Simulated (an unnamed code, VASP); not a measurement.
**SnSe2 in two plane-wave programs**

Wanted: the spread between two codes on one cell, functional and k mesh. Of the first pair: The structure shown is the start of the unnamed-code relaxation below; VASP solves that cell, so the two are compared at the walk's first step.

Method: plane waves, with VASP 6.6.1 beside it; PBE with D3(BJ), in the unnamed code.

## Step 1: The structure

Symmetry: P-3m1, No. 164, trigonal system. Conventional cell: a = 4.000 Å, b = 4.000 Å, c = 6.140 Å, α = 90.00°, β = 90.00°, γ = 120.00°. Se has 3 Sn at 2.80 Å nearest. Sn has 6 Se at 2.80 Å nearest. Farther neighbours and most contacts between anions are not listed.

## Step 2: unnamed code: relaxation, PBE with D3(BJ)

The unnamed code runs on its default PAW (the set named soft_2) files.

The two programs are compared at the cell with which this relaxation starts, whose forces are those of its first step.

File input.yaml:

```yaml
crystal:
  lattice:
    - [4.0, 0.0, 0.0]
    - [-2.0, 3.4641016151, 0.0]
    - [0.0, 0.0, 6.14]
  atoms:
    - { symbol: Se, position: [0.3333333333, 0.6666666667, 0.0] }
    - { symbol: Sn, position: [0.0, 0.0, 0.2589576547] }
    - { symbol: Se, position: [0.6666666667, 0.3333333333, 0.5179153094] }
kpoints:
  mp_grid: { grid: [8, 8, 4] }
scf:
  occupations: { method: fixed }
  max_iter: 120
hamiltonian:
  xc: pbe
  dispersion: d3bj
output: {}
relax:
  f_tol: 0.01
  max_steps: 40
  cell: { fix: [a, b, angles] }
```

Command:

```
dft run input.yaml --threads 4 --pin off --max-ram 10240MiB --backend cpu --events-out ev --progress --plain --runs-dir out
```

Numbers of over 12 decimals in the logs are rounded to 6 here.

The program printed:

```text
Engine: dft, x86_64-unknown-linux-gnu
Pseudopotentials: kind: paw
Pseudopotential: Se, paw, valence charge 16, recommended cutoff 420 eV (normal), Se.paw
Pseudopotential: Sn, paw, valence charge 14, recommended cutoff 420 eV (normal), Sn.paw
Functional definition: PBE
  parameter kappa = 0.804
  parameter beta = 0.066725
  exchange = pbe_x(kappa = kappa, mu = beta*pi^2/3)
  correlation = pbe_c(beta = beta)
Crystal: 3 atoms, lattice volume = 85.078 Å³
Basis set: ecut = 420 eV, 1701 PW (Γ), exchange–correlation on 54×54×90 points (8 copies of the dense FFT grid, shifted against one another)
Bands: 28, of which v1, the nominal top of the filled ones, is band 23 counted from 1 (22 counted from 0)
Symmetry: 12 space group operations
Space group: P-3m1 (ITA 164), of the structure as read, at distance tolerance 4.4e-5 Å
k-points: 35 of 256
Non-local potential: Se, projectors of the file, l = 0: 2, l = 1: 2, l = 2: 3, l = 3: 1
Non-local potential: Sn, projectors of the file, l = 0: 2, l = 1: 2, l = 2: 2, l = 3: 2
PAW form: soft (Blöchl's): semilocal exchange-correlation on the pseudo side does not see the compensation charge
PAW one-centre angular grid: Se, 590 points (default); XC on 64 Gauss nodes
PAW one-centre angular grid: Sn, 590 points (default); XC on 64 Gauss nodes
Initial density: superposition of atomic densities (neutral atoms: chi_scale 0, normalization atom), corrected by the library's trained network
Initial wavefunctions: pseudopotential atomic-orbital guess
Functional: x = pbe(κ = 0.804, μ = 0.219515), c = pbe(β = 0.066725)
SCF iter   1: F=—  HF=-16964.298009 eV  |F-HF|=—  |Δ(HF+E_count)|=         —  Δρ=1.89e-3  dr2=5.69e-3  ethr=1.77e-3  ⟨swp⟩=5.0  Hψ=3547  notcnv=0  defer=98
preconditioner: auto → Resta (q_TF=auto, 2.463 Å⁻¹)  ε∞=2.7  [insulator: Δε(μ)=0.281 eV  Ē_g=15.659 eV  n_scr=22 (ndim 8)  ℏωp=20.5 eV  f_vac=0.083  ε∞_Penn≈2.7]
SCF iter   2: F=—  HF=-16964.296172 eV  |F-HF|=—  |Δ(HF+E_count)|=   1.84e-3  Δρ=7.94e-4  dr2=3.89e-4  ethr=1.24e-5  ⟨swp⟩=2.9  Hψ=1932  notcnv=0  defer=105
SCF iter   3: F=—  HF=-16964.296236 eV  |F-HF|=—  |Δ(HF+E_count)|=   6.37e-5  Δρ=3.56e-4  dr2=6.96e-5  ethr=8.45e-7  ⟨swp⟩=2.0  Hψ=1820  notcnv=0  defer=70
automatic band count: iteration 3 solves 27 bands in place of 28: the levels show a gap, and the empty bands left out lie too high to hold charge; the band table lists the bands solved (type scf.n_extra_bands for more)
SCF iter   4: F=—  HF=-16964.296292 eV  |F-HF|=—  |Δ(HF+E_count)|=   5.61e-5  Δρ=1.05e-4  dr2=6.27e-6  ethr=1.51e-7  ⟨swp⟩=2.0  Hψ=1227  notcnv=0  defer=7
SCF iter   5: F=—  HF=-16964.296299 eV  |F-HF|=—  |Δ(HF+E_count)|=   6.80e-6  Δρ=2.43e-5  dr2=4.06e-7  ethr=1.36e-8  ⟨swp⟩=2.5  Hψ=1626  notcnv=0  defer=23
SCF iter   6: F=-16964.296300 eV  HF=-16964.296300 eV  |F-HF|=2.00e-8  |Δ(HF+E_count)|=   5.58e-7  Δρ=6.60e-6  dr2=4.84e-8  ethr=2.17e-10  ⟨swp⟩=5.0  Hψ=3604  notcnv=0
SCF 1 converged in 6 iterations: F = -16964.296300 eV  dr2 = 4.84e-8
  greatest PAW one-centre occupation: 1.000 electrons in one spin orbital (limit 2), on the Se atom at site 2 (counted from 0), in its partial waves of l = 2
relax step   1: F+E_penalty+E_count = -16964.29629970 eV  Δ(F+E_penalty+E_count) = +0.000e0 eV  max|allowed force component| = 2.932e-1 eV/Å  Δτ_max = 0.0000 Å  P = -4.511 GPa  Ω = 85.078 Å³  fix = [a, b, alpha, beta, gamma]  reactions: a -5.225, b -5.225 GPa  (6 SCF iters, dr2 threshold 1.00e-7 eV, accepted)
[...]
relax step   4: F+E_penalty+E_count = -16964.34548203 eV  Δ(F+E_penalty+E_count) = -5.419e-3 eV  max|allowed force component| = 9.403e-3 eV/Å  Δτ_max = 0.0508 Å  P = -2.200 GPa  Ω = 77.960 Å³  energy of the carried Pulay correction = +1.201e-3 eV  fix = [a, b, alpha, beta, gamma]  reactions: a -3.369, b -3.369 GPa  (6 SCF iters, dr2 threshold 3.00e-7 eV, accepted)
[...]
relax step   5: F+E_penalty+E_count = -16964.34550610 eV  Δ(F+E_penalty+E_count) = -2.407e-5 eV  max|allowed force component| = 1.419e-3 eV/Å  Δτ_max = 0.0036 Å  P = -2.309 GPa  Ω = 78.219 Å³  energy of the carried Pulay correction = +1.156e-3 eV  fix = [a, b, alpha, beta, gamma]  reactions: a -3.462, b -3.462 GPa  (5 SCF iters, dr2 threshold 4.63e-8 eV, accepted)
[...]
relax step   6: F+E_penalty+E_count = -16964.34457742 eV  Δ(F+E_penalty+E_count) = +9.287e-4 eV  max|allowed force component| = 1.775e-3 eV/Å  Δτ_max = 0.0000 Å  P = -2.311 GPa  Ω = 78.219 Å³  fix = [a, b, alpha, beta, gamma]  reactions: a -3.460, b -3.460 GPa  stress off target by 1.52e-2 GPa on what of the cell is left free  SCF on the basis re-selected at this cell (its energy is not comparable with the rows above)  (6 SCF iters)
basis re-selected at this cell: Δ(F+E_penalty+E_count) = +9.287e-4 eV, ΔP = -0.002 GPa vs the last step (what re-selecting the basis moved, of the pressure what is left beyond the Pulay correction that the steps carried, after the strain that the cell walked since its last selection, with what the two solves' SCF thresholds leave and, on support functions, any second-order correction that the steps lacked; it is no measure of the basis error at this ecutwfc). The dense FFT grid was sized anew with the basis: this SCF ran on 27×27×40 points, the steps before it on 27×27×45, so part of this shift can come from that change (see relax.cell in the input reference). [rest of the remark cut]
SCF converged after 6 iterations
Free energy (F): -16964.344577 eV
Harris-Foulkes:  -16964.344577 eV  (|F-HF|=2.55e-11)
Internal energy: -16964.344577 eV  (E = F + TS)
E sigma→0 (E₀):  -16964.344577 eV
Fermi energy:    8.499053 eV
--- Per-component energies (eV) ---
  E_band       = -861.642321
  E_kinetic    = 422.551679
  E_local      = -5804.876234  (includes V_loc(G=0)·N_el)
  E_nonlocal   = -1222.325983
  E_hartree    = 2978.705115
  E_xc         = -589.053426
  E_vxc        = -290.213262  (∫ρ·V_xc dr)
  E_paw        = -7963.180432  (= ΣΔE_a)
  E_vpaw       = 75.812370  (= ΣTr[D̂ρ^β])
  E_aug_tail   = -0.001196  (compensation charges beyond the density's cutoff)
  E_ewald      = -4785.091382
  E_disp       = -1.072719  (pairwise vdW)
  E_smearing   = -0.000000  (= −TS)
  E_closure    = 0.000000  (closes the sum)
  Σ components = -16964.344577   (vs F -16964.344577, Δ=0.00e0)
--- Forces (eV/Å), atoms counted from 1 ---
  atom   1  Se     0.00000000    -0.00000000    -0.00177451
  atom   2  Sn     0.00000000    -0.00000000     0.00000000
  atom   3  Se    -0.00000000     0.00000000     0.00177451
  max |Σ_I F_I| component: 2.17e-19 eV/Å
--- Stress (GPa, compression-positive) ---
       -3.459561      -0.000000      -0.000000
        0.000000      -3.459561      -0.000000
       -0.000000      -0.000000      -0.015215
  P = ⅓ Tr σ = -2.3114 GPa (-23.114 kbar)
--- Band table (eV; the first three rows and the last of 35) ---
  k-point 0: bands = [... 19 lower, 7.1809, 7.2082, 7.2082, 8.2798, 8.4456, 10.7018, 12.3757, 12.3757, ... 1 higher]
  k-point 1: bands = [... 19 lower, 6.9957, 6.9957, 7.4747, 7.4747, 9.4976, 10.6630, 12.0495, 12.0495, ... 1 higher]
  k-point 2: bands = [... 19 lower, 6.9306, 6.9306, 7.6273, 7.6273, 10.1235, 10.4669, 11.7553, 11.7553, ... 1 higher]
  k-point 34: bands = [... 19 lower, 4.0550, 4.6814, 8.0582, 8.1039, 10.2331, 12.6067, 12.7548, 13.5340, ... 1 higher]
--- Relaxed structure (5 steps of the walk, 5 accepted, 1 SCFs on fresh bases) ---
  F+E_penalty+E_count = -16964.34457742 eV   max|allowed force component| = 1.775e-3 eV/Å   (the final SCF, on the basis selected at the relaxed cell)
  cell:  # Å, volume = 78.2191 Å³
    - [4.000000, 0, 0]
    - [-2.000000, 3.464102, 0]
    - [0, 0, 5.644976]
  atoms:
    - { symbol: Se, position: [0.333333, 0.666667, -0.013697] }
    - { symbol: Sn, position: [0, 0, 0.258958] }
    - { symbol: Se, position: [0.666667, 0.333333, 0.531613] }
```

Wall time 4.4 s (4 threads of Intel Xeon 6975P-C (Granite Rapids), shared host); peak memory 0.51 GiB.

## Step 3: VASP: single point, PBE with D3(BJ), start cell, pair 1

The same cell, functional and mesh now go to VASP, with its own data sets.

Lines of VASP's logs that name or quote its potential files are left out.

File INCAR:

```
SYSTEM = SnSe2
PREC = Accurate
ENCUT = 400
EDIFF = 1E-06
NELM = 120
ISMEAR = 0
SIGMA = 0.01
LREAL = .FALSE.
ALGO = Normal
GGA = PE
IVDW = 12
NBANDS = 19
LORBIT = 11
LWAVE = .FALSE.
LCHARG = .FALSE.
ISIF = 2
LASPH = .TRUE.
GGA_COMPAT = .FALSE.
```

File POSCAR:

```
SnSe2
1.0
    4.0000000000      0.0000000000      0.0000000000
   -2.0000000000      3.4641020000      0.0000000000
    0.0000000000      0.0000000000      6.1400000000
Se Sn
2 1
Direct
    0.3333332852      0.6666665704      0.0000000000
    0.6666667148      0.3333334296      0.5179153094
    0.0000000000      0.0000000000      0.2589576547
```

File KPOINTS:

```
Automatic mesh
0
Gamma
8 8 4
0 0 0
```

Potentials, in the order of the species: Se and Sn_d (PBE family, release 64).

Command:

```
mpirun -np 1 vasp_std
```

The program printed:

```text
[banner, memory and clock lines left out]
running    1 mpi-ranks, on    1 nodes
 distrk:  each k-point on    1 cores,    1 groups
 distr:  one band on    1 cores,    1 groups

 POSCAR found type information on POSCAR SeSn
 POSCAR found :  2 types and       3 ions
 LDA part: xc-table for (Slater+PW92), standard interpolation
 POSCAR, INCAR and KPOINTS ok, starting setup
 FFT: planning ... GRIDC
 FFT: planning ... GRID_SOFT
 FFT: planning ... GRID
 WAVECAR not read
 entering main loop
       N       E                     dE             d eps       ncg     rms          rms(c)
DAV:   1     0.182172909429E+03    0.18217E+03   -0.10852E+04  1342   0.130E+03
DAV:   2     0.825012006255E+01   -0.17392E+03   -0.16864E+03  1422   0.331E+02
DAV:   3    -0.114512692969E+02   -0.19701E+02   -0.19290E+02  1662   0.108E+02
DAV:   4    -0.120481304690E+02   -0.59686E+00   -0.59604E+00  1581   0.207E+01
DAV:   5    -0.120597136123E+02   -0.11583E-01   -0.11583E-01  1767   0.307E+00    0.434E+00
DAV:   6    -0.118018627204E+02    0.25785E+00   -0.63318E-01  1926   0.751E+00    0.279E+00
DAV:   7    -0.117935310856E+02    0.83316E-02   -0.13658E-01  1505   0.215E+00    0.103E+00
DAV:   8    -0.117941754893E+02   -0.64440E-03   -0.10945E-02  1552   0.933E-01    0.248E-01
DAV:   9    -0.117947684549E+02   -0.59297E-03   -0.15986E-03  1535   0.312E-01    0.770E-02
DAV:  10    -0.117948070908E+02   -0.38636E-04   -0.17741E-04  1576   0.839E-02    0.260E-02
DAV:  11    -0.117948345850E+02   -0.27494E-04   -0.44359E-05  1400   0.415E-02    0.157E-02
DAV:  12    -0.117948348038E+02   -0.21880E-06   -0.26242E-06  1618   0.106E-02
   1 F= -.12774472E+02 E0= -.12774472E+02  d E =-.286526E-25
```

From OUTCAR (step 3):

```text
ion  position               nearest neighbor table
   1  0.333  0.667  0.000-   3 2.80   3 2.80   3 2.80
   2  0.667  0.333  0.518-   3 2.80   3 2.80   3 2.80
   3  0.000  0.000  0.259-   1 2.80   2 2.80   1 2.80   1 2.80   2 2.80   2 2.80

  LATTYP: Found a hexagonal cell.
 ALAT       =     4.0000000000
 C/A-ratio  =     1.5350000000

 Subroutine GETGRP returns: Found 12 space group operations
 (whereof  6 operations were pure point group operations)

The static configuration has the point symmetry C_3v.
 The point group associated with its full space group is D_3d.

 Found     35 irreducible k-points:

   k-points           NKPTS =     35   k-points in BZ     NKDIM =     35   number of bands    NBANDS=     19

   dimension x,y,z NGX =    28 NGY =   28 NGZ =   40
   dimension x,y,z NGXF=    56 NGYF=   56 NGZF=   80

   ENCUT  =  400.0 eV  29.40 Ry    5.42 a.u.   6.52  6.52 10.01*2*pi/ulx,y,z

   NELECT =      26.0000    total number of electrons

 k-points in reciprocal lattice and weights: Automatic mesh
   0.00000000  0.00000000  0.00000000       0.004
   0.12500000 -0.00000000  0.00000000       0.023
   0.25000000 -0.00000000  0.00000000       0.023
   0.37500000  0.00000000  0.00000000       0.023
   0.50000000 -0.00000000  0.00000000       0.012
   0.12500000  0.12500000  0.00000000       0.023
   0.25000000  0.12500000  0.00000000       0.047
   0.37500000  0.12500000  0.00000000       0.047
   0.25000000  0.25000000  0.00000000       0.023
[...]
0.25000000  0.25000000  0.50000000       0.023
   0.37500000  0.25000000  0.50000000       0.023

 average (electrostatic) potential at core
       1 -54.2644       2 -54.2644       3-103.6059

 E-fermi :   3.4510

 k-point     1 :       0.0000    0.0000    0.0000
  band No.  band energies     occupation
    ...
      9       2.5741      2.00000
     10       2.5741      2.00000
     11       2.7558      2.00000
     12       2.7558      2.00000
     13       3.3384      2.00000
     14       3.6292      0.00000
     15       6.0064      0.00000
     16       7.5411      0.00000
     17       7.5411      0.00000
     18      11.4338      0.00000
    ...

 k-point     2 :       0.1250   -0.0000    0.0000
  band No.  band energies     occupation
    ...
      9       1.2968      2.00000
     10       2.0572      2.00000
     11       2.1327      2.00000
     12       3.0257      2.00000
     13       3.3804      2.00000
     14       4.6489      0.00000
     15       6.5869      0.00000
     16       7.2661      0.00000
     17       7.7522      0.00000
     18      10.7739      0.00000
    ...

 k-point     3 :       0.2500   -0.0000    0.0000
  band No.  band energies     occupation
    ...
      9       0.1171      2.00000
     10       1.1536      2.00000
     11       1.4510      2.00000
     12       3.0800      2.00000
     13       3.1183      2.00000
     14       4.8334      0.00000
     15       6.7715      0.00000
     16       8.0877      0.00000
     17       8.3382      0.00000
     18       9.6645      0.00000
    ...

 Edisp (eV)   -0.97964

  Total      -2.76936    -2.76936    -1.63298     0.00000     0.00000     0.00000
  in kB     -52.15200   -52.15201   -30.75200     0.00000     0.00000     0.00000
  external pressure =      -45.02 kB  Pullay stress =        0.00 kB

  energy-cutoff  :      400.00
  volume of cell :       85.08
      direct lattice vectors                 reciprocal lattice vectors
     4.000000000  0.000000000  0.000000000     0.250000000  0.144337551  0.000000000
    -2.000000000  3.464102000  0.000000000     0.000000000  0.288675103  0.000000000
     0.000000000  0.000000000  6.140000000     0.000000000  0.000000000  0.162866450

 POSITION                                       TOTAL-FORCE (eV/Angst)
 -----------------------------------------------------------------------------------
      0.00000      2.30940      0.00000        -0.000000     -0.000000      0.283825
      2.00000      1.15470      3.18000         0.000000      0.000000     -0.283825
      0.00000      0.00000      1.59000         0.000000      0.000000      0.000000
 -----------------------------------------------------------------------------------
    total drift:                               -0.000000     -0.000000     -0.000057

  FREE ENERGIE OF THE ION-ELECTRON SYSTEM (eV)
  ---------------------------------------------------
  free  energy   TOTEN  =       -12.7744717679 eV

  energy  without entropy=      -12.7744717679  energy(sigma->0) =      -12.77447177

 total charge
# of ion       s       p       d       tot
------------------------------------------
    1        1.487   2.263   0.021   3.771
    2        1.487   2.263   0.021   3.771
    3        1.081   0.924  10.058  12.062
--------------------------------------------------
tot          4.054   5.450  10.100  19.605

[... 3 further parts left out ...]
```

The run ends at a pressure of -4.50 GPa, with forces up to 0.28 eV/Å.

## Step 4: Side by side

Known differences besides the potentials themselves: fixed occupations in the unnamed code, narrow Gaussian smearing in VASP; the data sets hold 46 valence electrons in the unnamed code (on its default PAW (the set named soft_2) files) and 26 in VASP; the cutoff is 420 eV in the unnamed code and 400 eV in VASP. Total energies have different zeros and are not compared.

Forces (eV/Å; atoms numbered as in POSCAR):

| atom | unnamed code x, y, z | VASP x, y, z |
| --- | --- | --- |
| Se1 | 0.000, 0.000, 0.293 | 0.000, 0.000, 0.284 |
| Se2 | 0.000, 0.000, -0.293 | 0.000, 0.000, -0.284 |
| Sn3 | 0.000, 0.000, 0.000 | 0.000, 0.000, 0.000 |

The forces differ by 4.4 meV/Å r.m.s., which is 3.3 % of the r.m.s. force of 0.134 eV/Å (both taken over all components).

## Step 5: unnamed code: relaxation, PBE with D3(BJ)

This run makes the geometry at which the two programs are then compared. The cell compared in this pair holds 78.22 Å³, against 85.08 Å³ for the pair before.

The structure compared here is the end of the unnamed-code relaxation.

This is the run of step 2 again, met here at its other cell.

## Step 6: VASP: single point, PBE with D3(BJ), cell relaxed in part, pair 2

The same cell, functional and mesh now go to VASP, with its own data sets.

Changes to INCAR since step 3:

```diff
@@ -2,3 +2,3 @@
 PREC = Accurate
-ENCUT = 400
+ENCUT = 500
 EDIFF = 1E-06
```

File POSCAR:

```
SnSe2
1.0
    4.0000000000      0.0000000000      0.0000000000
   -2.0000000000      3.4641016151      0.0000000000
    0.0000000000      0.0000000000      5.6449762640
Se Sn
2 1
Direct
    0.3333333333      0.6666666667      0.9863026837
    0.6666666667      0.3333333333      0.5316126257
    0.0000000000      0.0000000000      0.2589576547
```

KPOINTS is that of step 3.

Command:

```
mpirun -np 1 vasp_std
```

The program printed:

```text
[... set-up lines as in an earlier step ...]
 entering main loop
       N       E                     dE             d eps       ncg     rms          rms(c)
DAV:   1     0.199761402142E+03    0.19976E+03   -0.12273E+04  1342   0.156E+03
DAV:   2     0.107817362834E+02   -0.18898E+03   -0.18269E+03  1413   0.376E+02
DAV:   3    -0.112908622302E+02   -0.22073E+02   -0.21748E+02  1661   0.117E+02
DAV:   4    -0.119887237191E+02   -0.69786E+00   -0.69651E+00  1580   0.216E+01
[...]
DAV:  10    -0.117498824325E+02   -0.30676E-04   -0.14457E-04  1622   0.831E-02    0.276E-02
DAV:  11    -0.117499132838E+02   -0.30851E-04   -0.47034E-05  1407   0.445E-02    0.120E-02
DAV:  12    -0.117499134471E+02   -0.16327E-06   -0.30637E-06  1537   0.120E-02
   1 F= -.12822357E+02 E0= -.12822316E+02  d E =-.828147E-04
```

OUTCAR, selected parts (step 6):

```text
 Edisp (eV)   -1.07244

  Total      -1.66449    -1.66449     0.02283     0.00000     0.00000     0.00000
  in kB     -34.09417   -34.09417     0.46759     0.00000     0.00000     0.00000
  external pressure =      -22.57 kB  Pullay stress =        0.00 kB

 POSITION                                       TOTAL-FORCE (eV/Angst)
 -----------------------------------------------------------------------------------
     -0.00000      2.30940      5.56766         0.000000     -0.000000     -0.019713
      2.00000      1.15470      3.00094        -0.000000      0.000000      0.019713
      0.00000      0.00000      1.46181         0.000000      0.000000     -0.000000
 -----------------------------------------------------------------------------------
    total drift:                               -0.000000     -0.000000     -0.000081

  FREE ENERGIE OF THE ION-ELECTRON SYSTEM (eV)
  ---------------------------------------------------
  free  energy   TOTEN  =       -12.8223572192 eV

  energy  without entropy=      -12.8222744046  energy(sigma->0) =      -12.82231581

[... 1 part as in an earlier step ...]

[... 2 further parts left out ...]
[key lines of the parts left out:]
E-fermi :   4.6153
```

The run ends at a pressure of -2.26 GPa, with forces up to 0.020 eV/Å.

## Step 7: Side by side

What differs besides the data sets and the points named for the pairs above, as far as they apply: the data sets hold 46 valence electrons in the unnamed code (on its default PAW (the set named soft_2) files) and 26 in VASP; the cutoff is 420 eV in the unnamed code and 500 eV in VASP; the unnamed code's pressure holds a Pulay correction, VASP's none. Total energies have different zeros and are not compared.

Compared:

| quantity | unnamed code | VASP | difference |
| --- | --- | --- | --- |
| pressure (GPa) | -2.31 | -2.26 | -0.05 |

The largest component of a force difference here is 18 meV/Å.

## Step 8: Outcome

| Quantity | Value |
| --- | --- |
| r.m.s. force difference (single point, PBE with D3(BJ), start cell, pair 1) | 4.4 meV/Å |
| difference in pressure (single point, PBE with D3(BJ), cell relaxed in part, pair 2) | -0.054 GPa |
| r.m.s. force difference (single point, PBE with D3(BJ), cell relaxed in part, pair 2) | 8.5 meV/Å |

In words: The r.m.s. force difference is 8.5 meV/Å (single point, PBE with D3(BJ), cell relaxed in part, pair 2), within the 12 meV/Å picked in this series as the mark of a large difference. The data sets hold unlike numbers of valence electrons (46 in the unnamed code and 26 in VASP), so part of the differences may come from the potentials. How closely two codes agree says nothing of how well the functional describes the real material.

[Lines on the potential files, build, host, timing and source positions are cut from VASP's logs without a mark.]

[Logs are printed without paths, hosts, clocks, repeated set-up lines and the standing remarks that a program may print on its own settings, such as how far it seeks lower states.]

[Hosts, paths, dates, database ids (printed as entryN), source tags and the programs' standing remarks are cut or masked in the printed files.]

[VASP runs that did not converge can be left out without a line of their own.]
